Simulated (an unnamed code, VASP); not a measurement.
# HfO2 in two plane-wave programs, part 2 of 2

One calculation is typed for both programs; each brings its own data sets and cutoff. How far apart do they land? The cell is taken from a series of runs on this material, whose earlier steps may have relaxed, scaled, displaced or heated it; both programs get it as it stands.

VASP 6.6.1 and the unnamed code.

So far: Starting point; VASP: zone-centre phonons, PBE.

## (3) the unnamed code: zone-centre phonons, PBE

Level of this step: the unnamed code beside VASP: Kohn-Sham DFT, plane waves, PBE (unnamed code).

The unnamed code runs on its PAW soft_1 files.

The same cell, functional and mesh now go to the unnamed code, which takes its cutoff from its data sets.

Input file input.yaml:

```yaml
crystal:
  lattice:
    - [3.1181450886, 0.0, 0.0]
    - [-1.5590725443, 2.7814046452, 0.0]
    - [0.0, 0.0, 28.7]
  atoms:
    - { symbol: Hf, position: [0.3333307265, 0.666661453, 0.3484320557] }
    - { symbol: O, position: [0.6666679701, 0.3333359402, 0.3888127526] }
    - { symbol: O, position: [0.6666679701, 0.3333359402, 0.3080513588] }
  periodic: [true, true, false]
kpoints:
  mp_grid: { grid: [12, 12, 1] }
hamiltonian:
  xc: pbe
  pseudopotentials: { kind: paw, paw: { folder: soft_1 } }
scf:
  occupations: { method: fixed }
output:
  eigenvalues: true
phonons:
  method: dfpt
```

Command:

```console
> dft run input.yaml --threads 4 --pin off --max-ram 16384MiB --backend cpu --events-out ev --progress --plain --runs-dir out
```

Numbers of over 12 decimals in the logs are rounded to 6 here.

Log:

```text
Warning: crystal.symmetry: narrowed to the stabiliser of the run's FFT grids — unitary ops 4 → 2. A phonons.method: dfpt run fills in the rows of the dynamical matrix that it does not solve by its symmetry operations, which is exact only for operations that map its FFT grids onto themselves: filled in by any other, the frequencies could depend on the order in which like atoms are typed, or, by more than the grids' own error, on where the crystal sits among the grids' points. Excluded: 2 operations. The run can therefore solve more perturbations, solve them on more k-points, or both, and cost more. [rest of the remark cut]
Engine: dft, aarch64-unknown-linux-gnu
Pseudopotentials: kind: paw
Pseudopotential: Hf, paw, valence charge 26, recommended cutoff 420 eV (normal), soft_1/Hf.paw
Pseudopotential: O, paw, valence charge 6, recommended cutoff 420 eV (normal), soft_1/O.paw
Functional definition: PBE
  parameter kappa = 0.804
  parameter beta = 0.066725
  exchange = pbe_x(kappa = kappa, mu = beta*pi^2/3)
  correlation = pbe_c(beta = beta)
Crystal: 3 atoms, lattice volume = 248.910 Å³
Basis set: ecut = 420 eV, 4863 PW (Γ), exchange–correlation on 48×48×384 points (8 copies of the dense FFT grid, shifted against one another)
Bands: 23, of which v1, the nominal top of the filled ones, is band 19 counted from 1 (18 counted from 0)
Symmetry: 4 space group operations
k-points: 43 of 144 (irreducible under 2 space group operations, time reversal used)
Non-local potential: Hf, projectors of the file, l = 0: 3, l = 1: 2, l = 2: 2, l = 3: 3
Non-local potential: O, projectors of the file, l = 0: 2, l = 1: 2, l = 2: 1
PAW form: soft (Blöchl's): semilocal exchange-correlation on the pseudo side does not see the compensation charge
PAW one-centre angular grid: Hf, 590 points (default); XC on 64 Gauss nodes
PAW one-centre angular grid: O, 110 points (default); XC on 64 Gauss nodes
Initial density: superposition of atomic densities (neutral atoms: chi_scale 0, normalization atom)
Initial wavefunctions: pseudopotential atomic-orbital guess
Functional: x = pbe(κ = 0.804, μ = 0.219515), c = pbe(β = 0.066725)
SCF iter   1: F=—  HF=-16864.329241 eV  |F-HF|=—  |Δ(HF+E_count)|=         —  Δρ=7.48e-2  dr2=1.63e1  ethr=3.10e-3  ⟨swp⟩=6.9  Hψ=5187  notcnv=0  defer=75
preconditioner: auto → Resta (q_TF=auto, 1.995 Å⁻¹)  ε∞=1.6  [insulator: Δε(μ)=5.403 eV  Ē_g=17.606 eV  n_scr=18 (ndim 8)  ℏωp=14.1 eV  f_vac=0.806  ε∞_Penn≈1.6  vacuum switching on, ρ_ref=2.2e-2 e/Å³]
SCF iter   2: F=—  HF=-16861.584009 eV  |F-HF|=—  |Δ(HF+E_count)|=    2.75e0  Δρ=5.95e-2  dr2=6.78e0  ethr=3.10e-3  ⟨swp⟩=5.3  Hψ=3720  notcnv=0  defer=65
SCF iter   3: F=—  HF=-16860.232959 eV  |F-HF|=—  |Δ(HF+E_count)|=    1.35e0  Δρ=1.23e-2  dr2=3.45e-1  ethr=3.10e-3  ⟨swp⟩=4.2  Hψ=2889  notcnv=0  defer=76
SCF iter   4: F=—  HF=-16860.206557 eV  |F-HF|=—  |Δ(HF+E_count)|=   2.64e-2  Δρ=5.47e-3  dr2=1.08e-1  ethr=9.07e-4  ⟨swp⟩=4.0  Hψ=2726  notcnv=0  defer=85
SCF iter   5: F=—  HF=-16860.175284 eV  |F-HF|=—  |Δ(HF+E_count)|=   3.13e-2  Δρ=2.29e-3  dr2=2.28e-2  ethr=2.85e-4  ⟨swp⟩=3.2  Hψ=2228  notcnv=0  defer=86
SCF iter   6: F=—  HF=-16860.169968 eV  |F-HF|=—  |Δ(HF+E_count)|=   5.32e-3  Δρ=4.79e-4  dr2=8.13e-4  ethr=6.01e-5  ⟨swp⟩=3.3  Hψ=1973  notcnv=0  defer=86
SCF iter   7: F=—  HF=-16860.169859 eV  |F-HF|=—  |Δ(HF+E_count)|=   1.09e-4  Δρ=1.25e-4  dr2=2.28e-5  ethr=2.14e-6  ⟨swp⟩=3.3  Hψ=2387  notcnv=0  defer=86
SCF iter   8: F=—  HF=-16860.169872 eV  |F-HF|=—  |Δ(HF+E_count)|=   1.28e-5  Δρ=4.23e-5  dr2=8.35e-6  ethr=5.99e-8  ⟨swp⟩=3.5  Hψ=2368  notcnv=0  defer=86
SCF iter   9: F=—  HF=-16860.169870 eV  |F-HF|=—  |Δ(HF+E_count)|=   1.59e-6  Δρ=1.34e-5  dr2=7.68e-7  ethr=2.20e-8  ⟨swp⟩=3.3  Hψ=1869  notcnv=0  defer=85
SCF iter  10: F=—  HF=-16860.169867 eV  |F-HF|=—  |Δ(HF+E_count)|=   2.68e-6  Δρ=1.45e-6  dr2=2.29e-9  ethr=2.02e-9  ⟨swp⟩=3.3  Hψ=2129  notcnv=0  defer=83
SCF iter  11: F=—  HF=-16860.169867 eV  |F-HF|=—  |Δ(HF+E_count)|=   2.08e-9  Δρ=6.97e-7  dr2=6.01e-10  ethr=6.02e-12  ⟨swp⟩=4.2  Hψ=2937  notcnv=0  defer=82
SCF iter  12: F=-16860.169867 eV  HF=-16860.169867 eV  |F-HF|=7.28e-11  |Δ(HF+E_count)|=  6.18e-11  Δρ=1.55e-7  dr2=3.30e-11  ethr=1.00e-12  ⟨swp⟩=17.3  Hψ=11010  notcnv=0
SCF 1 converged in 12 iterations: F = -16860.169867 eV  dr2 = 3.30e-11
  greatest PAW one-centre occupation: 0.999 electrons in one spin orbital (limit 2), on the Hf atom at site 0 (counted from 0), in its partial waves of l = 0
DFPT response loops at Γ: preconditioner auto → none (the input reference at scf.mixing.eps_inf says where Resta's filter doesn't serve); β = 0.50; Broyden in place of MSR1
SCF converged after 12 iterations
Free energy (F): -16860.169867 eV
Harris-Foulkes:  -16860.169867 eV  (|F-HF|=7.28e-11)
Internal energy: -16860.169867 eV  (E = F + TS)
E sigma→0 (E₀):  -16860.169867 eV
Fermi energy:    -7.993010 eV
--- Per-component energies (eV) ---
  E_band       = -859.504922
  E_kinetic    = 739.202312
  E_local      = -101430.808593  (includes V_loc(G=0)·N_el)
  E_nonlocal   = 166.811937
  E_hartree    = 50123.913507
  E_xc         = -408.449901
  E_vxc        = -435.771793  (∫ρ·V_xc dr)
  E_paw        = -8023.246199  (= ΣΔE_a)
  E_vpaw       = -146.767885  (= ΣTr[D̂ρ^β])
  E_aug_tail   = 0.001625  (compensation charges beyond the density's cutoff)
  E_ewald      = 41972.405445
  E_smearing   = -0.000000  (= −TS)
  E_closure    = 0.000000  (closes the sum)
  Σ components = -16860.169867   (vs F -16860.169867, Δ=0.00e0)
--- Band table (eV; the first three rows and the last of 43) ---
  k-point 0: bands = [... 15 lower, -11.0658, -9.8299, -9.7866, -8.1863, -4.6161, -2.9913, -2.2526, -1.8952]
  k-point 1: bands = [... 15 lower, -10.9745, -9.9194, -9.8640, -8.1386, -4.4460, -3.2192, -1.9367, -1.9144]
  k-point 2: bands = [... 15 lower, -10.7241, -10.1349, -10.0649, -8.0622, -4.7190, -2.6669, -2.1792, -1.7802]
  k-point 42: bands = [... 15 lower, -11.0600, -10.1178, -9.8756, -8.0822, -6.0746, -2.5096, -1.4444, -0.3821]
--- Phonons (Γ-DFPT): 9 representative perturbations + reference, on 43 of 144 k-points (Σ response iterations 42) ---
  ASR residual: 1.498e-4 → 0.000e0 eV/Å²; symmetrization residual: 4.107e-6 eV/Å²
  The last average, over the group as it would stand without the narrowing to the FFT grids, took up to 2.314e-6 eV/Å² of the zone centre's force constants
  ASR residual per site (eV/Å²): 5.60e-5 1.22e-4 1.50e-4
  Γ frequencies (cm⁻¹): -227.57 -219.40 0.00 0.00 0.00 336.90 344.64 519.93 680.05
  non-analytic LO–TO correction: not included (Born effective charges unavailable; polar crystals: no LO–TO splitting at Γ)
```

Wall time 69 s (4 threads of Arm Neoverse V2, shared host); peak memory 1.1 GiB.

Reading the cycles: dr2 is the Hartree energy of the density residual (eV), the measure of convergence; HF is the Harris–Foulkes estimate of the energy, which meets the free energy F at convergence.

## (4) Side by side

Known differences besides the potentials themselves: fixed occupations in the unnamed code, narrow Gaussian smearing in VASP; the unnamed code cuts the interaction across the vacuum, VASP repeats the sheet with a dipole correction; the data sets differ in valence electrons: 38 a cell in the unnamed code, 22 in VASP; the data sets hold 38 valence electrons in the unnamed code (PAW soft_1 files) and 22 in VASP; the cutoff is 420 eV in the unnamed code and 600 eV in VASP. Total energies have different zeros and are not compared.

Compared:

| quantity | unnamed code | VASP | difference |
| --- | --- | --- | --- |
| optical mode 1 (imaginary, printed as negative) (cm⁻¹) | -227.6 | -234.0 | +6.4 |
| optical mode 2 (imaginary, printed as negative) (cm⁻¹) | -219.4 | -225.1 | +5.7 |
| optical mode 3 (cm⁻¹) | 336.9 | 330.9 | +1.81 % |
| optical mode 4 (cm⁻¹) | 344.6 | 339.1 | +1.64 % |
| optical mode 5 (cm⁻¹) | 519.9 | 511.8 | +1.59 % |
| optical mode 6 (cm⁻¹) | 680.0 | 678.2 | +0.27 % |

Modes are paired by rising frequency and degeneracy, not by their patterns, so a pair may still set unlike modes beside each other.

## (5) Summary of results

```yaml
r_m_s_difference_of_the_optical_zone_centre_modes_each_program_s_sorted_by_frequency_zone_centre_phonons_pbe: 5.9 cm⁻¹
difference_in_optical_mode_3_zone_centre_phonons_pbe: +1.8 %
```

What this shows: The r.m.s. difference of the optical zone-centre modes, each program's sorted by frequency is 5.9 cm⁻¹ (zone-centre phonons, PBE). Among the rows given in per cent, the largest difference of the zone-centre phonons, PBE pair is in optical mode 3, +1.8 %. Such differences can come from data sets, numerical settings and the points named under the comparisons, not from the functional's error against experiment.

[Lines on the potential files, build, host, timing and source positions are cut from VASP's logs without a mark.]

[Logs are printed without paths, hosts, clocks, repeated set-up lines and the standing remarks that a program may print on its own settings, such as how far it seeks lower states.]

[Hosts, paths, dates, database ids (printed as entryN), source tags and the programs' standing remarks are cut or masked in the printed files.]
